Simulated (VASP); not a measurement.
# LaBi (CsCl type (invented)) (Pm-3m) in VASP: further runs

The runs below take LaBi (CsCl type (invented)) through single point, relaxation of cell and atoms, with PBEsol.

Everything below comes from runs of VASP 6.6.1. Logs are shortened: lines on timing, memory, paths and dates and some standing lists are left out, and cuts for length are marked.

### Step 1. The cell of the first run

The structure is cubic, space group Pm-3m (No. 221). Conventional cell: a = 3.983 Å, b = 3.983 Å, c = 3.983 Å, α = 90.00°, β = 90.00°, γ = 90.00°. Within 4.5 Å of La (site symmetry m-3m) lie 8 Bi at 3.45 Å and 6 La at 3.98 Å. Bi (site symmetry m-3m) has 8 La at 3.45 Å and 6 Bi at 3.98 Å within 4.5 Å.

### Step 2. Single point, PBEsol

File INCAR:

```
SYSTEM = LaBi
ALGO = Normal ; EDIFF = 1E-6
ENCUT = 520 ; GGA = PS
ISIF = 2 ; ISMEAR = 0
LASPH = .TRUE. ; LCHARG = .FALSE.
LREAL = .FALSE. ; LWAVE = .FALSE.
NBANDS = 20 ; NELM = 60
PREC = Accurate ; SIGMA = 0.1
```

File KPOINTS:

```
k-points
0
G
  10 10 10
  0 0 0
```

File POSCAR:

```
LaBi
1.0
    3.9833987068      0.0000000000      0.0000000000
    0.0000000000      3.9833987068      0.0000000000
    0.0000000000      0.0000000000      3.9833987068
La Bi
1 1
Direct
    0.0000000000      0.0000000000      0.0000000000
    0.5000000000      0.5000000000      0.5000000000
```

Potentials or basis: VASP PAW PBE potentials, release 64 (La, Bi_d).

Started as:

```
cat potpaw_PBE.64/La/POTCAR potpaw_PBE.64/Bi_d/POTCAR > POTCAR
mpirun -np 1 vasp_std > vasp.out
```

OUTCAR:

```text
SYSTEM = LaBi
   EDIFF = 1E-6
   ENCUT = 520
   GGA = PS
   ISIF = 2
   ISMEAR = 0
   LASPH = .TRUE.
   LREAL = .FALSE.
   NELM = 60
   PREC = Accurate

 ion  position               nearest neighbor table
   1  0.000  0.000  0.000-   2 3.45   2 3.45   2 3.45   2 3.45   2 3.45   2 3.45   2 3.45   2 3.45

   2  0.500  0.500  0.500-   1 3.45   1 3.45   1 3.45   1 3.45   1 3.45   1 3.45   1 3.45   1 3.45

  LATTYP: Found a simple cubic cell.
 ALAT       =     3.9833987068

  Lattice vectors:

 A1 = (   3.9833987068,   0.0000000000,   0.0000000000)
 A2 = (   0.0000000000,   3.9833987068,   0.0000000000)
 A3 = (   0.0000000000,   0.0000000000,   3.9833987068)

Analysis of symmetry for initial positions (statically):
=====================================================================
 Subroutine PRICEL returns:
 Original cell was already a primitive cell.

 Routine SETGRP: Setting up the symmetry group for a
 simple cubic supercell.

 Subroutine GETGRP returns: Found 48 space group operations
 (whereof 48 operations were pure point group operations)
 out of a pool of 48 trial point group operations.

The static configuration has the point symmetry O_h .

Analysis of symmetry for dynamics (positions and initial velocities):
=====================================================================
 Subroutine PRICEL returns:
 Original cell was already a primitive cell.

 Routine SETGRP: Setting up the symmetry group for a
 simple cubic supercell.

 Subroutine GETGRP returns: Found 48 space group operations
 (whereof 48 operations were pure point group operations)
 out of a pool of 48 trial point group operations.

The dynamic configuration has the point symmetry O_h .

 Subroutine INISYM returns: Found 48 space group operations
 (whereof 48 operations are pure point group operations),
 and found     1 'primitive' translations

----------------------------------------------------------------------------------------

                                     Primitive cell

  volume of cell :      63.2064

  direct lattice vectors                    reciprocal lattice vectors
     3.983398707  0.000000000  0.000000000     0.251041905  0.000000000  0.000000000
     0.000000000  3.983398707  0.000000000     0.000000000  0.251041905  0.000000000
     0.000000000  0.000000000  3.983398707     0.000000000  0.000000000  0.251041905

  length of vectors
     3.983398707  3.983398707  3.983398707     0.251041905  0.251041905  0.251041905

  position of ions in fractional coordinates (direct lattice)
     0.000000000  0.000000000  0.000000000
     0.500000000  0.500000000  0.500000000

  ion indices of the primitive-cell ions
   primitive index   ion index
                 1           1
                 2           2

----------------------------------------------------------------------------------------

 KPOINTS: k-points

Automatic generation of k-mesh.
 Grid dimensions read from file:
 generate k-points for:   10   10   10

 Generating k-lattice:

  Cartesian coordinates                     Fractional coordinates (reciprocal lattice)
     0.025104191  0.000000000  0.000000000     0.100000000  0.000000000  0.000000000
     0.000000000  0.025104191  0.000000000     0.000000000  0.100000000  0.000000000
     0.000000000  0.000000000  0.025104191     0.000000000  0.000000000  0.100000000

  Length of vectors
     0.025104191  0.025104191  0.025104191

  Shift w.r.t. Gamma in fractional coordinates (k-lattice)
     0.000000000  0.000000000  0.000000000

 Subroutine IBZKPT returns following result:
 ===========================================

 Found     56 irreducible k-points:

 Following reciprocal coordinates:
            Coordinates               Weight
  0.000000  0.000000  0.000000      1.000000
  0.100000  0.000000  0.000000      6.000000
  0.200000  0.000000  0.000000      6.000000
  0.300000  0.000000  0.000000      6.000000
  0.400000  0.000000  0.000000      6.000000
  0.500000  0.000000  0.000000      3.000000
[... 16 lines left out ...]
  0.200000  0.100000  0.100000     24.000000
  0.300000  0.100000  0.100000     24.000000
 [... further k-points ...]
   k-points           NKPTS =     56   k-points in BZ     NKDIM =     56   number of bands    NBANDS=     20
   number of dos      NEDOS =    301   number of ions     NIONS =      2
   total plane-waves  NPLWV =  27000
   dimension x,y,z NGX =    30 NGY =   30 NGZ =   30
   dimension x,y,z NGXF=    60 NGYF=   60 NGZF=   60
   ions per type =               1   1
   NGX,Y,Z   is equivalent  to a cutoff of  12.52, 12.52, 12.52 a.u.
   NGXF,Y,Z  is equivalent  to a cutoff of  25.04, 25.04, 25.04 a.u.
 SYSTEM =  LaBi
   PREC   = accura    normal or accurate (medium, high low for compatibility)
   ISTART =      0    job   : 0-new  1-cont  2-samecut
   ICHARG =      2    charge: 1-file 2-atom 10-const
   ISPIN  =      1    spin polarized calculation?
   LNONCOLLINEAR =      F non collinear calculations
   LSORBIT =      F    spin-orbit coupling
   LASPH  =      T    aspherical Exc in radial PAW
   ENCUT  =  520.0 eV  38.22 Ry    6.18 a.u.   7.41  7.41  7.41*2*pi/ulx,y,z
   NELM   =     60;   NELMIN=  2; NELMDL= -5     # of ELM steps
   EDIFF  = 0.1E-05   stopping-criterion for ELM
   LREAL  =      F    real-space projection
   EDIFFG = 0.1E-04   stopping-criterion for IOM
   NSW    =      0    number of steps for IOM
   IBRION =     -1    ionic relax: 0-MD 1-quasi-New 2-CG
   NFREE  =      0    steps in history (QN), initial steepest desc. (CG)
   ISIF   =      2    stress and relaxation
   ISYM   =      2    0-nonsym 1-usesym 2-fastsym
   POTIM  = 0.5000    time-step for ionic-motion
   TEBEG  =    0.0;   TEEND  =   0.0 temperature during run
   PSTRESS=    0.0 pullay stress
   NELECT =      26.0000    total number of electrons
   NUPDOWN=      -1.0000    fix difference up-down
   EMIN   =  10.00;   EMAX   =-10.00  energy-range for DOS
   EFERMI =   0.00;   METHOD = LEGACY
   ISMEAR =     0;   SIGMA  =   0.10  broadening in eV -4-tet -1-fermi 0-gaus
   EFERMI_NEDOS =   21; number of points for ismear=-14 and -15
   IALGO  =     38    algorithm
   IMIX   =      4    mixing-type and parameters
     AMIX     =   0.40;   BMIX     =  1.00
     AMIX_MAG =   1.60;   BMIX_MAG =  1.00
  volume/ion in A,a.u.               =      31.60       213.27
  Fermi-wavevector in a.u.,A,eV,Ry     =   1.217528  2.300794 20.168917  1.482374
  Thomas-Fermi vector in A             =   2.352845
   LORBIT       =      0    0 simple, 1 ext, 2 COOP (PROOUT), +10 PAW based schemes
   GGA     = PS    functional components
   LHFCALC =     F    Hartree Fock is set to
   AEXX    =    0.0000 exact exchange contribution
   IVDW    =     0    specifies the selected vdW correction
   LEPSILON=     F    determine dielectric tensor
   LRPA    =     F    only Hartree local field effects (RPA)
 non-spin polarized calculation
 Gauss-broadening in eV      SIGMA  =   0.10
  energy-cutoff  :      520.00
  volume of cell :       63.21
 maximum number of plane-waves:      1743
 NGX is ok and might be reduce to    30
   NGX = 15   NGY = 15   NGZ = 15

 number of electron      26.0000011 magnetization

 Free energy of the ion-electron system (eV)
  ---------------------------------------------------
  ext. energy  EPLUGINS =         0.00000000
  ---------------------------------------------------
  free energy    TOTEN  =       -11.36852434 eV

  energy without entropy =      -11.35494703  energy(sigma->0) =      -11.36173568

 E-fermi :   8.4395     XC(G=0): -10.3245

 val. band max:        8.4382306279   @ k =   0.5000   0.4000   0.0000
 cond. band min:       8.4784117171   @ k =   0.4000   0.3000   0.0000
 fundamental gap:      0.0401810892
 Fermi energy:         8.4394660817

 k-point     1 :       0.0000    0.0000    0.0000
  band No.  band energies     occupation
      1     -24.4880      2.00000
      2     -13.4264      2.00000
      3     -13.4264      2.00000
      4     -13.4119      2.00000
      5     -13.4119      2.00000
      6     -13.4119      2.00000
[... 12 lines left out ...]
     19      10.4666      0.00000
     20      11.1535      0.00000

 k-point     2 :       0.1000    0.0000    0.0000
  band No.  band energies     occupation
      1     -24.4846      2.00000
      2     -13.4261      2.00000
      3     -13.4224      2.00000
      4     -13.4139      2.00000
      5     -13.4139      2.00000
      6     -13.4118      2.00000
[... 12 lines left out ...]
     19      10.4617      0.00000
     20      10.9176      0.00000

 k-point     3 :       0.2000    0.0000    0.0000
  band No.  band energies     occupation
      1     -24.4757      2.00000
      2     -13.4256      2.00000
      3     -13.4193      2.00000
      4     -13.4193      2.00000
      5     -13.4120      2.00000
      6     -13.4114      2.00000
[... 12 lines left out ...]
     19      10.4492      0.00000
     20      10.7197      0.00000

 k-point     4 :       0.3000    0.0000    0.0000
  band No.  band energies     occupation
      1     -24.4646      2.00000
      2     -13.4259      2.00000
      3     -13.4259      2.00000
      4     -13.4249      2.00000
      5     -13.4109      2.00000
      6     -13.3993      2.00000
[... 12 lines left out ...]
     19      10.4343      0.00000
     20      10.6184      0.00000

 k-point     5 :       0.4000    0.0000    0.0000
  band No.  band energies     occupation
      1     -24.4556      2.00000
      2     -13.4312      2.00000
      3     -13.4312      2.00000
      4     -13.4243      2.00000
      5     -13.4105      2.00000
      6     -13.3890      2.00000
[... 12 lines left out ...]
     19      10.4226      0.00000
     20      10.5839      0.00000
[... 353 lines left out ...]
      6     -13.3589      2.00000
[... 12 lines left out ...]
     19      10.5212      0.00000
     20      10.5388      0.00000

 k-point    22 :       0.1000    0.1000    0.1000
  band No.  band energies     occupation
      1     -24.4779      2.00000
      2     -13.4201      2.00000
      3     -13.4201      2.00000
      4     -13.4162      2.00000
      5     -13.4151      2.00000
      6     -13.4151      2.00000
[... 12 lines left out ...]
     19      10.4476      0.00000
     20      10.6918      0.00000

 k-point    23 :       0.2000    0.1000    0.1000
  band No.  band energies     occupation
      1     -24.4692      2.00000
      2     -13.4213      2.00000
      3     -13.4199      2.00000
      4     -13.4189      2.00000
      5     -13.4148      2.00000
      6     -13.4094      2.00000
[... 12 lines left out ...]
     19      10.4300      0.00000
     20      10.6417      0.00000

 k-point    24 :       0.3000    0.1000    0.1000
  band No.  band energies     occupation
      1     -24.4583      2.00000
      2     -13.4278      2.00000
      3     -13.4247      2.00000
      4     -13.4186      2.00000
      5     -13.4141      2.00000
      6     -13.3966      2.00000
[... 12 lines left out ...]
     19      10.4177      0.00000
     20      10.5978      0.00000

 [... further k-points ...]
[... 5 lines left out ...]
  --------------------------------------------------------------------------------------
  -------------------------------------------------------------------------------------
  Total       -0.0458043     -0.0458043     -0.0458043      0.0000000     -0.0000000      0.0000000
  in kB       -1.1610616     -1.1610616     -1.1610616      0.0000000     -0.0000000      0.0000000
  external PRESSURE =      -1.1610616 kB  Pullay stress =       0.0000000 kB

 VOLUME and BASIS-vectors are now :
 -----------------------------------------------------------------------------
  energy-cutoff  :      520.00
  volume of cell :       63.21
      direct lattice vectors                 reciprocal lattice vectors
     3.983398707  0.000000000  0.000000000     0.251041905  0.000000000  0.000000000
     0.000000000  3.983398707  0.000000000     0.000000000  0.251041905  0.000000000
     0.000000000  0.000000000  3.983398707     0.000000000  0.000000000  0.251041905

 POSITION                                       TOTAL-FORCE (eV/Angst)
 -----------------------------------------------------------------------------------
      0.00000      0.00000      0.00000         0.000000      0.000000      0.000000
      1.99170      1.99170      1.99170         0.000000      0.000000      0.000000
 -----------------------------------------------------------------------------------
    total drift:                                0.000000      0.000000      0.000000

  FREE ENERGIE OF THE ION-ELECTRON SYSTEM (eV)
  ---------------------------------------------------
  free  energy   TOTEN  =       -11.3685243375 eV

  energy  without entropy=      -11.3549470271  energy(sigma->0) =      -11.36173568
```

It took 64 s on 1 thread of Intel Xeon 8259CL, shared host; peak memory 0.24 GiB.

Results:

| Property | Result |
| --- | --- |
| Free energy | -11.3685 eV |
| Pressure | -0.1 GPa |
| Band gap on the k mesh | zero (bands 13 and 14 overlap by 0.72 eV) |

Caveat: the PAW data sets were made with another functional, which shifts forces and pressure a little; spin-orbit coupling is left out, which moves the levels of the heavy elements.

(Part 1 of 2 ends here.)

The gap in the log of VASP goes by the Fermi energy; the results here count the filled bands.